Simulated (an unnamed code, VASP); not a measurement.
# C (armchair C ribbon N=10 bare edges) in two plane-wave programs, part 3 of 3

One calculation is typed for both programs; each brings its own data sets. How far apart do they land? Of the first pair: The structure shown is the start of the unnamed-code relaxation below; VASP solves that cell, so the two are compared at the walk's first step.

VASP 6.6.1 and the unnamed code.

So far. Step 4 (Comparison): The forces differ by 12 meV/Å r.m.s., which is 0.6 % of the r.m.s. force of 1.849 eV/Å (both taken over all components). Moments aren't recorded for both runs of this pair, so they may hold unlike magnetic states. Step 5 (unnamed code: relaxation, PBE): This is the run of step 2 again, met here at its other cell.

### Step 6. VASP: single point, PBE, cell relaxed in part, pair 2

Level of this step: PBE, zero-moment start; plane waves and PAW (C) (VASP).

The same cell, functional, mesh and smearing now go to VASP, with its own data sets.

Input file INCAR:

```
SYSTEM = C
PREC = Accurate
ENCUT = 600
EDIFF = 1E-06
NELM = 200
ISMEAR = -1
SIGMA = 0.05
LREAL = .FALSE.
ALGO = Normal
GGA = PE
NBANDS = 70
ISPIN = 2
MAGMOM = 0 -0 -0 0 0 0 -0 -0 0 0 -0 0 0 0 -0 -0 0 0 0 -0
LORBIT = 11
LWAVE = .FALSE.
LCHARG = .FALSE.
ISIF = 2
LASPH = .TRUE.
GGA_COMPAT = .FALSE.
KPAR = 4
```

Input file POSCAR:

```
C
1.0
   18.0680000000      0.0000000000      0.0000000000
    0.0000000000      7.0000000000      0.0000000000
    0.0000000000      0.0000000000      4.3232509959
C
20
Direct
    0.1997061074      0.5000000000      0.0234724048
    0.3297057336      0.5000000000      0.0007273720
    0.4660449674      0.5000000000      0.0002351064
    0.6021272931      0.5000000000      0.0010377349
    0.7385692642      0.5000000000      0.0042187695
    0.1997061074      0.5000000000      0.3098609282
    0.3297057336      0.5000000000      0.3326059609
    0.4660449674      0.5000000000      0.3330982266
    0.6021272931      0.5000000000      0.3322955981
    0.7385692642      0.5000000000      0.3291145634
    0.2614199220      0.5000000000      0.5042187696
    0.3978618931      0.5000000000      0.5010377349
    0.5339442188      0.5000000000      0.5002351064
    0.6702834527      0.5000000000      0.5007273720
    0.8002830788      0.5000000000      0.5234724048
    0.2614199220      0.5000000000      0.8291145634
    0.3978618931      0.5000000000      0.8322955981
    0.5339442188      0.5000000000      0.8330982266
    0.6702834527      0.5000000000      0.8326059609
    0.8002830788      0.5000000000      0.8098609282
```

Input file KPOINTS:

```
Automatic mesh
0
Gamma
1 1 19
0 0 0
```

PAW data sets: C (PBE family, release 64).

Launch:

```console
$ mpirun -np 4 vasp_std
```

What it wrote:

```text
[banner, memory and clock lines left out]
running    4 mpi-ranks, on    1 nodes
[...]
[... a notice as in an earlier step ...]

 LDA part: xc-table for (Slater+PW92), standard interpolation
 POSCAR, INCAR and KPOINTS ok, starting setup
[...]
entering main loop
       N       E                     dE             d eps       ncg     rms          rms(c)
DAV:   1     0.589126230453E+03    0.58913E+03   -0.34153E+04  2800   0.102E+03
DAV:   2    -0.976830373145E+02   -0.68681E+03   -0.63325E+03  3986   0.233E+02
DAV:   3    -0.187396347259E+03   -0.89713E+02   -0.88597E+02  3536   0.837E+01
DAV:   4    -0.189889797295E+03   -0.24935E+01   -0.24843E+01  3736   0.169E+01
[...]
DAV:  20    -0.176046246048E+03   -0.72115E-05   -0.34088E-07  2440   0.136E-03    0.321E-04
DAV:  21    -0.176046247561E+03   -0.15132E-05   -0.84544E-08  2360   0.799E-04    0.197E-04
DAV:  22    -0.176046247681E+03   -0.11987E-06   -0.25329E-08  2754   0.422E-04
   1 F= -.17604625E+03 E0= -.17604624E+03  d E =-.168241E-04  mag=    -0.0000
```

From OUTCAR (step 6):

```text
  Total        0.1448867      0.0362768      0.4209609      0.0000000      0.0000000     -0.0000000
  in kB        0.4245419      0.1062971      1.2334847      0.0000000      0.0000000     -0.0000000
  external PRESSURE =       0.5881079 kB  Pullay stress =       0.0000000 kB

 POSITION                                       TOTAL-FORCE (eV/Angst)
 -----------------------------------------------------------------------------------
      3.60829      3.50000      0.10148        -0.029298     -0.000000     -0.056158
      5.95712      3.50000      0.00314         0.001512     -0.000000     -0.000377
      8.42050      3.50000      0.00102        -0.001488     -0.000000      0.002367
     10.87924      3.50000      0.00449        -0.000486      0.000000      0.000407
     13.34447      3.50000      0.01824         0.007502     -0.000000      0.016626
      3.60829      3.50000      1.33961        -0.029298     -0.000000      0.056158
      5.95712      3.50000      1.43794         0.001512     -0.000000      0.000377
      8.42050      3.50000      1.44007        -0.001488     -0.000000     -0.002367
     10.87924      3.50000      1.43660        -0.000486     -0.000000     -0.000407
     13.34447      3.50000      1.42284         0.007502     -0.000000     -0.016626
      4.72334      3.50000      2.17986        -0.007502      0.000000      0.016626
      7.18857      3.50000      2.16611         0.000486      0.000000      0.000407
      9.64730      3.50000      2.16264         0.001488     -0.000000      0.002367
     12.11068      3.50000      2.16477        -0.001512     -0.000000     -0.000377
[...]
-----------------------------------------------------------------------------------
    total drift:                               -0.000001      0.000000      0.000000

  FREE ENERGIE OF THE ION-ELECTRON SYSTEM (eV)
  ---------------------------------------------------
  free  energy   TOTEN  =      -176.0462476806 eV

  energy  without entropy=     -176.0462308565  energy(sigma->0) =     -176.04623927

 magnetization (x)
# of ion       s       p       d       tot
------------------------------------------
    1       -0.000   0.000   0.000   0.000
    2       -0.000  -0.000   0.000  -0.000
    3       -0.000   0.000   0.000   0.000
    4       -0.000   0.000   0.000  -0.000
    5       -0.000   0.000   0.000  -0.000
    6       -0.000   0.000   0.000   0.000
    7       -0.000  -0.000   0.000  -0.000
    8       -0.000   0.000   0.000   0.000
    9       -0.000   0.000   0.000  -0.000
   10       -0.000   0.000   0.000  -0.000
   11       -0.000   0.000   0.000  -0.000
   12       -0.000   0.000   0.000  -0.000
   13       -0.000   0.000   0.000   0.000
[...]
--------------------------------------------------
tot         -0.000   0.000   0.000   0.000

[... 1 part as in an earlier step ...]

[... 2 further parts left out ...]
[key lines of the parts left out:]
E-fermi :  -1.7766
```

### Step 7. Side by side

What differs besides the data sets and the points named for the pairs above, as far as they apply: the cutoff is 420 eV in the unnamed code and 600 eV in VASP; the unnamed code's pressure holds a Pulay correction, VASP's none. Total energies have different zeros and are not compared.

The two programs side by side:

```tsv
quantity	unnamed code	VASP	difference
pressure (GPa)	0.05	0.06	-0.01
```

The largest component of a force difference here is 58 meV/Å.

### Step 8. Summary of results

```json
{
  "r.m.s. force difference (single point, PBE, start cell, pair 1)": "0.62 % of the r.m.s. force",
  "r.m.s. force difference (single point, PBE, cell relaxed in part, pair 2)": "17 meV/Å"
}
```

In words: The r.m.s. force difference is 17 meV/Å (single point, PBE, cell relaxed in part, pair 2), beyond the 12 meV/Å picked in this series as the mark of a large difference. What causes the difference of the single point, PBE, cell relaxed in part, pair 2 pair stays open here. How closely two codes agree says nothing of how well the functional describes the real material.

[Lines on the potential files, build, host, timing and source positions are cut from VASP's logs without a mark.]

[Logs are printed without paths, hosts, clocks, repeated set-up lines and the standing remarks that a program may print on its own settings, such as how far it seeks lower states.]

[Hosts, paths, dates, database ids (printed as entryN), source tags and the programs' standing remarks are cut or masked in the printed files.]

[VASP runs that did not converge can be left out without a line of their own.]
